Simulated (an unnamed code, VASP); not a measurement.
**Al2SnSe3S2 (1T-SnS2 under alpha-Al2Se3 ferroelectric layer, AC): VASP beside the unnamed code**

One calculation is typed for both programs; each brings its own data sets. How far apart do they land? Of the first pair: The structure shown is the start of the unnamed-code relaxation below; VASP solves that cell, so the two are compared at the walk's first step.

Method: plane waves, with VASP 6.6.1 beside it; PBE with D3(BJ), in the unnamed code.

### 1. The starting structure

The cell holds 8 atoms: 2 S, 1 Sn, 3 Se and 2 Al. Cell: a = 3.745 Å, b = 3.745 Å, c = 53.977 Å, α = 90.0°, β = 90.0°, γ = 120.0°. Vacuum lies along c.

### 2. The unnamed code: relaxation, PBE with D3(BJ)

The unnamed code runs on its default PAW (the set named soft_2) files.

The two programs are compared at the cell with which this relaxation starts, whose forces are those of its first step.

Contents of input.yaml:

```yaml
crystal:
  lattice:
    - [3.745, 0.0, 0.0]
    - [-1.8725, 3.2432651372, 0.0]
    - [0.0, 0.0, 53.9772853033]
  atoms:
    - { symbol: S, position: [0.6666666667, 0.3333333333, 0.3936841188] }
    - { symbol: Sn, position: [0.0, 0.0, 0.4104982919] }
    - { symbol: S, position: [0.3333333333, 0.6666666667, 0.4273124651] }
    - { symbol: Se, position: [0.6666666667, 0.3333333333, 0.4838177151] }
    - { symbol: Al, position: [0.0, 0.0, 0.5073458875] }
    - { symbol: Se, position: [0.0, 0.0, 0.5519942982] }
    - { symbol: Al, position: [0.3333333333, 0.6666666667, 0.5831579918] }
    - { symbol: Se, position: [0.6666666667, 0.3333333333, 0.6063158812] }
  periodic: [true, true, false]
kpoints:
  mp_grid: { grid: [12, 12, 1] }
hamiltonian:
  xc: pbe
  dispersion: d3bj
scf:
  occupations: { method: fermi_dirac, width: 0.05 }
  convergence: { dr2_threshold: 1.0e-09 }
relax:
  f_tol: 0.004
  max_steps: 90
  cell: {}
output:
  write_potential: true
  write_density: true
  volumetric_format: npy
```

Run with:

```sh
$ dft run input.yaml --threads 2 --pin off --max-ram 3072MiB --backend cpu --events-out ev --progress --plain --runs-dir out
```

Numbers of over 12 decimals in the logs are rounded to 6 here.

Output:

```text
Warning: relax.cell: scf.convergence.dr2_threshold = 1e-9 eV is looser than the 1.73432791484e-10 eV advised for a relaxation that steers and ends on the stress (1e-10 eV for each atom of the cell: 8, times the square of relax.cell.stress_2d_tol = 0.05 N/m over 21.5 Å (the atoms' height at the walk's start and 5 Å past either face), 2.328e-2 GPa, over a crystal's default 0.05). What an SCF threshold leaves in a stress goes as its square root, and in the free energy as the threshold itself, and one threshold admits the most on a small cell: [figures from the program's tests cut] Set scf.convergence.dr2_threshold to 1.73432791484e-10 eV or tighter. [rest of the remark cut]
Engine: dft, x86_64-unknown-linux-gnu
Pseudopotentials: kind: paw
Pseudopotential: S, paw, valence charge 6, recommended cutoff 420 eV (normal), S.paw
Pseudopotential: Sn, paw, valence charge 14, recommended cutoff 420 eV (normal), Sn.paw
Pseudopotential: Se, paw, valence charge 16, recommended cutoff 420 eV (normal), Se.paw
Pseudopotential: Al, paw, valence charge 3, recommended cutoff 420 eV (normal), Al.paw
Functional definition: PBE
  parameter kappa = 0.804
  parameter beta = 0.066725
  exchange = pbe_x(kappa = kappa, mu = beta*pi^2/3)
  correlation = pbe_c(beta = beta)
Crystal: 8 atoms, lattice volume = 655.610 Å³
Basis set: ecut = 420 eV, 12877 PW (Γ), exchange–correlation on 54×54×750 points (8 copies of the dense FFT grid, shifted against one another)
Bands: 48, of which v1, the nominal top of the filled ones, is band 40 counted from 1 (39 counted from 0)
Symmetry: 6 space group operations
Space group: P3m1 (ITA 156), of the structure as read, at distance tolerance 8.7e-5 Å
k-points: 19 of 144 (time reversal used)
Non-local potential: S, projectors of the file, l = 0: 2, l = 1: 2, l = 2: 2
Non-local potential: Sn, projectors of the file, l = 0: 2, l = 1: 2, l = 2: 2, l = 3: 2
Non-local potential: Se, projectors of the file, l = 0: 2, l = 1: 2, l = 2: 3, l = 3: 1
Non-local potential: Al, projectors of the file, l = 0: 2, l = 1: 2, l = 2: 1
PAW form: soft (Blöchl's): semilocal exchange-correlation on the pseudo side does not see the compensation charge
PAW one-centre angular grid: S, 110 points (default); XC on 64 Gauss nodes
PAW one-centre angular grid: Sn, 590 points (default); XC on 64 Gauss nodes
PAW one-centre angular grid: Se, 590 points (default); XC on 64 Gauss nodes
PAW one-centre angular grid: Al, 110 points (default); XC on 64 Gauss nodes
Initial density: superposition of atomic densities (neutral atoms: chi_scale 0, normalization atom), corrected by the library's trained network
Initial wavefunctions: pseudopotential atomic-orbital guess
Functional: x = pbe(κ = 0.804, μ = 0.219515), c = pbe(β = 0.066725)
SCF iter   1: F=—  HF=-25314.850408 eV  |F-HF|=—  |Δ(HF+E_count)|=         —  Δρ=1.81e-3  dr2=6.00e-1  ethr=1.77e-3  ⟨swp⟩=20.7  Hψ=6600  notcnv=0  defer=4
preconditioner: auto → Resta (q_TF=auto, 1.921 Å⁻¹)  ε∞=1.9  [insulator: Δε(μ)=1.281 eV  Ē_g=9.557 eV  σ=0.050 eV  W_gap=1.00  n_scr=32 (ndim 8)  ℏωp=9.2 eV  f_vac=0.719  D(μ)=0.00/eV (n_scr^D=0)  ε∞_Penn≈1.9  vacuum switching on, ρ_ref=6.6e-3 e/Å³]
SCF iter   2: F=—  HF=-25315.062919 eV  |F-HF|=—  |Δ(HF+E_count)|=   2.13e-1  Δρ=5.85e-3  dr2=1.18e1  ethr=7.50e-4  ⟨swp⟩=4.3  Hψ=1641  notcnv=0  defer=59  recentre
preconditioner: auto → LDOS  [metal: Δε(μ)=0.037 eV  Ē_g=9.090 eV  σ=0.050 eV  W_gap=0.18  n_scr=32 (ndim 8)  ℏωp=9.1 eV  f_vac=0.719  D(μ)=3.09/eV (n_scr^D=14)  β→1.0]
SCF iter   3: F=—  HF=-25314.816913 eV  |F-HF|=—  |Δ(HF+E_count)|=   2.46e-1  Δρ=1.07e-3  dr2=3.14e-1  ethr=7.50e-4  ⟨swp⟩=3.9  Hψ=1593  notcnv=0  defer=29
SCF iter   4: F=—  HF=-25314.787376 eV  |F-HF|=—  |Δ(HF+E_count)|=   2.95e-2  Δρ=6.51e-4  dr2=9.50e-2  ethr=3.93e-4  ⟨swp⟩=2.8  Hψ=1415  notcnv=0  defer=48
SCF iter   5: F=—  HF=-25314.782212 eV  |F-HF|=—  |Δ(HF+E_count)|=   5.16e-3  Δρ=3.40e-4  dr2=3.74e-2  ethr=1.19e-4  ⟨swp⟩=2.7  Hψ=1226  notcnv=0  defer=48
SCF iter   6: F=—  HF=-25314.778558 eV  |F-HF|=—  |Δ(HF+E_count)|=   3.65e-3  Δρ=2.09e-4  dr2=1.28e-2  ethr=4.68e-5  ⟨swp⟩=2.4  Hψ=1038  notcnv=0  defer=48
SCF iter   7: F=—  HF=-25314.777371 eV  |F-HF|=—  |Δ(HF+E_count)|=   1.19e-3  Δρ=1.27e-4  dr2=5.44e-4  ethr=1.60e-5  ⟨swp⟩=2.7  Hψ=1286  notcnv=0  defer=40
[...]
preconditioner: auto → LDOS  [metal: Δε(μ)=0.117 eV  Ē_g=9.301 eV  σ=0.050 eV  W_gap=0.45  n_scr=32 (ndim 8)  ℏωp=9.3 eV  f_vac=0.707  D(μ)=0.93/eV (n_scr^D=8)  β→1.0]
SCF iter   2: F=—  HF=-25318.049092 eV  |F-HF|=—  |Δ(HF+E_count)|=   1.25e-5  Δρ=1.23e-5  dr2=1.10e-5  ethr=5.72e-9  ⟨swp⟩=3.4  Hψ=1762  notcnv=0
SCF iter   3: F=—  HF=-25318.049091 eV  |F-HF|=—  |Δ(HF+E_count)|=   1.10e-6  Δρ=5.53e-6  dr2=2.03e-6  ethr=5.72e-9  ⟨swp⟩=2.6  Hψ=1391  notcnv=0
SCF iter   4: F=—  HF=-25318.049091 eV  |F-HF|=—  |Δ(HF+E_count)|=   2.29e-7  Δρ=1.36e-6  dr2=9.70e-8  ethr=2.54e-9  ⟨swp⟩=2.7  Hψ=1265  notcnv=0
SCF iter   5: F=—  HF=-25318.049091 eV  |F-HF|=—  |Δ(HF+E_count)|=   1.43e-8  Δρ=4.91e-7  dr2=4.44e-9  ethr=1.21e-10  ⟨swp⟩=3.1  Hψ=1476  notcnv=0
SCF iter   6: F=-25318.049091 eV  HF=-25318.049091 eV  |F-HF|=1.30e-9  |Δ(HF+E_count)|=   1.27e-9  Δρ=1.54e-7  dr2=3.03e-10  ethr=1.25e-12  ⟨swp⟩=12.3  Hψ=6739  notcnv=0
SCF 10 converged in 6 iterations: F = -25318.049091 eV  dr2 = 3.03e-10
relax step  10: F+E_penalty+E_count = -25318.04909100 eV  Δ(F+E_penalty+E_count) = -3.310e-6 eV  max|allowed force component| = 8.454e-4 eV/Å  Δτ_max = 0.0007 Å  P = -0.001 N/m  Ω = 643.392 Å³  energy of the carried Pulay correction = +9.948e-4 eV  fix = [c, alpha, beta]  reactions: c -0.000 N/m  (6 SCF iters, accepted)
Basis set: ecut = 420 eV, 12601 PW (Γ), exchange–correlation on 50×50×750 points (8 copies of the dense FFT grid, shifted against one another)
Initial wavefunctions: pseudopotential atomic-orbital guess (no wavefunctions were taken with the density)
iter 1 solved again at ethr=1.79e-7 eV; its pass at ethr=3.10e-3 eV (dr2=1.44e-4 eV) is discarded
SCF iter   1: F=—  HF=-25318.048515 eV  |F-HF|=—  |Δ(HF+E_count)|=         —  Δρ=7.53e-6  dr2=6.78e-8  ethr=1.79e-7  ⟨swp⟩=6.4  Hψ=9863  notcnv=0
eigensolver tolerance schedule: the retry pair's looser diagonalisation over-reported the residual by 2114.52 of it (diagonalisation noise at 0.14 of the residual, at the tolerance the schedule requests for it); recorded, not acted on — ethr = c·dr2/N_el stays at c = 1.0e-1
preconditioner: auto → LDOS  [metal: Δε(μ)=0.117 eV  Ē_g=9.301 eV  σ=0.050 eV  W_gap=0.45  n_scr=32 (ndim 8)  ℏωp=9.3 eV  f_vac=0.707  D(μ)=0.94/eV (n_scr^D=8)  β→1.0]
SCF iter   2: F=—  HF=-25318.048494 eV  |F-HF|=—  |Δ(HF+E_count)|=   2.06e-5  Δρ=2.88e-6  dr2=1.95e-7  ethr=8.48e-11  ⟨swp⟩=4.9  Hψ=2829  notcnv=0
SCF iter   3: F=—  HF=-25318.048494 eV  |F-HF|=—  |Δ(HF+E_count)|=   3.05e-8  Δρ=1.77e-6  dr2=1.40e-7  ethr=8.48e-11  ⟨swp⟩=2.9  Hψ=1786  notcnv=0
SCF iter   4: F=—  HF=-25318.048494 eV  |F-HF|=—  |Δ(HF+E_count)|=   2.01e-8  Δρ=5.31e-7  dr2=6.61e-9  ethr=8.48e-11  ⟨swp⟩=3.0  Hψ=1475  notcnv=0
SCF iter   5: F=—  HF=-25318.048494 eV  |F-HF|=—  |Δ(HF+E_count)|=   1.08e-9  Δρ=1.71e-7  dr2=1.13e-9  ethr=8.27e-12  ⟨swp⟩=4.0  Hψ=2239  notcnv=0
SCF iter   6: F=-25318.048494 eV  HF=-25318.048494 eV  |F-HF|=1.46e-10  |Δ(HF+E_count)|=  4.07e-10  Δρ=5.44e-8  dr2=6.77e-11  ethr=1.25e-12  ⟨swp⟩=16.7  Hψ=6796  notcnv=0
SCF 11 converged in 6 iterations: F = -25318.048494 eV  dr2 = 6.77e-11
relax step  11: F+E_penalty+E_count = -25318.04849441 eV  Δ(F+E_penalty+E_count) = +5.966e-4 eV  max|allowed force component| = 8.626e-4 eV/Å  Δτ_max = 0.0000 Å  P = -0.032 N/m  Ω = 643.392 Å³  fix = [c, alpha, beta]  reactions: c -0.000 N/m  stress off target by 3.21e-2 N/m on what of the cell is left free  SCF on the basis re-selected at this cell (its energy is not comparable with the rows above)  (6 SCF iters)
basis re-selected at this cell: Δ(F+E_penalty+E_count) = +5.966e-4 eV, ΔP = -0.031 N/m vs the last step (what re-selecting the basis moved, of the pressure what is left beyond the Pulay correction that the steps carried, after the strain that the cell walked since its last selection, with what the two solves' SCF thresholds leave and, on support functions, any second-order correction that the steps lacked; it is no measure of the basis error at this ecutwfc). The dense FFT grid was sized anew with the basis: this SCF ran on 25×25×375 points, the steps before it on 27×27×375, so part of this shift can come from that change (see relax.cell in the input reference). [rest of the remark cut]
SCF converged after 6 iterations
Free energy (F): -25318.048494 eV
Harris-Foulkes:  -25318.048494 eV  (|F-HF|=1.46e-10)
Internal energy: -25318.040698 eV  (E = F + TS)
E sigma→0 (E₀):  -25318.044596 eV
Entropy (-TS):   -0.007796 eV (-0.975 meV/atom)
Fermi energy:    -5.759871 eV
--- Per-component energies (eV) ---
  E_band       = -2328.688357
  E_kinetic    = 805.202186
  E_local      = -428195.469577  (includes V_loc(G=0)·N_el)
  E_nonlocal   = -1741.954668
  E_hartree    = 213574.723532
  E_xc         = -968.474465
  E_vxc        = -623.396672  (∫ρ·V_xc dr)
  E_paw        = -12010.126182  (= ΣΔE_a)
  E_vpaw       = 277.484387  (= ΣTr[D̂ρ^β])
  E_aug_tail   = -0.001778  (compensation charges beyond the density's cutoff)
  E_ewald      = 203220.360303
  E_disp       = -2.300050  (pairwise vdW)
  E_smearing   = -0.007796  (= −TS)
  E_closure    = -0.000000  (closes the sum)
  Σ components = -25318.048494   (vs F -25318.048494, Δ=0.00e0)
--- Forces (eV/Å), atoms counted from 1 ---
  atom   1  S     -0.00000000     0.00000000    -0.00013372
  atom   2  Sn    -0.00000000    -0.00000000     0.00039413
  atom   3  S      0.00000000    -0.00000000     0.00005465
  atom   4  Se     0.00000000     0.00000000    -0.00015479
  atom   5  Al     0.00000000    -0.00000000     0.00017302
  atom   6  Se    -0.00000000     0.00000000     0.00014806
  atom   7  Al     0.00000000     0.00000000    -0.00086318
  atom   8  Se     0.00000000    -0.00000000     0.00037689
  max |Σ_I F_I| component: 4.94e-6 eV/Å
--- 2D stress c σ (N/m, compression-positive) ---
       -0.032148       0.000000      -0.000000
        0.000000      -0.032148       0.000000
       -0.000000       0.000000      -0.000000
  P = ½ c Tr σ = -0.0321 N/m
--- Band table (eV; the first three rows and the last of 19) ---
  k-point 0: bands = [... 36 lower, -6.3197, -6.3197, -5.8580, -5.8580, -5.0466, -3.6592, -3.5586, -2.5998, ... 4 higher]
  k-point 1: bands = [... 36 lower, -6.7305, -6.5149, -6.2246, -5.8215, -4.7544, -3.2830, -3.1844, -2.2612, ... 4 higher]
  k-point 2: bands = [... 36 lower, -7.0314, -6.8904, -6.7593, -5.8595, -4.5461, -2.9513, -2.6783, -2.2763, ... 4 higher]
  k-point 18: bands = [... 36 lower, -7.9804, -7.9193, -7.8211, -6.3673, -4.7579, -3.7370, -2.6121, -1.4500, ... 4 higher]
  the weakly bound empty levels are not read free of the cell's end (no_gap_told)
--- Relaxed structure (10 steps of the walk, 10 accepted, 1 SCFs on fresh bases) ---
  F+E_penalty+E_count = -25318.04849441 eV   max|allowed force component| = 8.626e-4 eV/Å   (the final SCF, on the basis selected at the relaxed cell)
  cell:  # Å, volume = 643.3916 Å³
    - [3.709940, -1.2974934466756648e-18, 0]
    - [-1.854970, 3.212902, 0]
    - [0, 0, 53.9772853033]
  atoms:
    - { symbol: S, position: [0.666667, 0.333333, 0.379407] }
    - { symbol: Sn, position: [-2.4657506684967206e-17, -1.8503717076816188e-17, 0.406550] }
    - { symbol: S, position: [0.333333, 0.666667, 0.433841] }
    - { symbol: Se, position: [0.666667, 0.333333, 0.489871] }
    - { symbol: Al, position: [-2.0565055681413542e-17, -1.850371707681668e-17, 0.511070] }
    - { symbol: Se, position: [-2.1459960810506296e-17, -1.8503717076816672e-17, 0.554041] }
    - { symbol: Al, position: [0.333333, 0.666667, 0.583038] }
    - { symbol: Se, position: [0.666667, 0.333333, 0.606309] }
```

Run time: 13 min. Hardware: 2 threads of Intel Xeon at 2.50GHz (Skylake/Cascade Lake), shared host; peak memory 1.1 GiB.

In the SCF lines HF is the Harris–Foulkes energy and dr2 the Hartree energy of the density residual, in eV; the loop may stop once dr2 is under the threshold and the program's other checks hold. Hψ counts applications of the Hamiltonian.

[end of part 1 of 2]

[Lines on the potential files, build, host, timing and source positions are cut from VASP's logs without a mark.]

[Logs are printed without paths, hosts, clocks, repeated set-up lines and the standing remarks that a program may print on its own settings, such as how far it seeks lower states.]

[Hosts, paths, dates, database ids (printed as entryN), source tags and the programs' standing remarks are cut or masked in the printed files.]

[VASP runs that did not converge can be left out without a line of their own.]
